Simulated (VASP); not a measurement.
These are HSE06 screened hybrid, VASP's PBE PAW potentials (set 64) (plane waves; VASP) values and carry that method's errors.

A VASP calculation is set up with these files.

INCAR:
```
SYSTEM = Cs2AgBiBr6
PREC = Accurate
ENCUT = 300
EDIFF = 1E-6
NELM = 100
ALGO = Normal
LREAL = .FALSE.
LASPH = .TRUE.
ISMEAR = -1
SIGMA = 0.05
GGA = PE
HFSCREEN = 0.2
AEXX = 0.25
LHFCALC = .TRUE.
PRECFOCK = Fast
ISYM = 3
LMAXMIX = 4
LWAVE = .FALSE.
LCHARG = .FALSE.
ISIF = 2
```

**KPOINTS**
```
kpoints
0
Gamma
  1 1 1
```

File POSCAR:
```
Cs2AgBiBr6
1
    0.0000000000     5.7791890000     5.7791890000
    5.7791890000     0.0000000000     5.7791890000
    5.7791890000     5.7791890000     0.0000000000
Cs Ag Bi Br
2 1 1 6
Direct
  0.7500000000   0.7500000000   0.7500000000
  0.2500000000   0.2500000000   0.2500000000
  0.5000000000   0.5000000000   0.5000000000
  0.0000000000   0.0000000000   0.0000000000
  0.7491900000   0.2508100000   0.2508100000
  0.2508100000   0.7491900000   0.7491900000
  0.2508100000   0.7491900000   0.2508100000
  0.7491900000   0.2508100000   0.7491900000
  0.2508100000   0.2508100000   0.7491900000
  0.7491900000   0.7491900000   0.2508100000
```

POTCAR, in this order: Cs_sv Ag Bi_d Br (PBE.64 set). Program: vasp_std.

At this cut-off the stress carries a Pulay error, which pulls relaxed volumes low.

Q: Predict the energy per atom (σ→0), pressure, largest force.

A: 
| Item | Result |
|---|---|
| energy per atom (σ→0) | -3372 meV/atom |
| pressure | 1.17 GPa |
| largest force | 0.807 eV/Å |

OSZICAR:
```
...
DAV:  15    -0.337194269542E+02   -0.84345E-04   -0.51779E-05   108   0.317E-02    0.517E-02
DAV:  16    -0.337194686073E+02   -0.41653E-04   -0.23402E-05   108   0.210E-02    0.323E-02
DAV:  17    -0.337194887918E+02   -0.20185E-04   -0.11228E-05   108   0.141E-02    0.206E-02
DAV:  18    -0.337194984049E+02   -0.96131E-05   -0.54356E-06   100   0.963E-03    0.135E-02
DAV:  19    -0.337195029142E+02   -0.45093E-05   -0.26486E-06    92   0.680E-03    0.892E-03
DAV:  20    -0.337195049982E+02   -0.20840E-05   -0.13661E-06    68   0.480E-03    0.598E-03
DAV:  21    -0.337195059508E+02   -0.95263E-06   -0.85275E-07    68   0.370E-03
   1 F= -.33719506E+02 E0= -.33719506E+02  d E =-.759528E-10
```

The structure comes from a computed database's Cs2AgBiBr6 entry; how it stands against other phases isn't given here. The cell was not relaxed at this level. The k-mesh is coarse (spacing up to 0.94 per Å, 2π included), so the numbers may not be converged in it. The run is one of a series of settings (KPOINTS 1×1×1 Γ-centred mesh against the base run), some of them coarse on purpose.
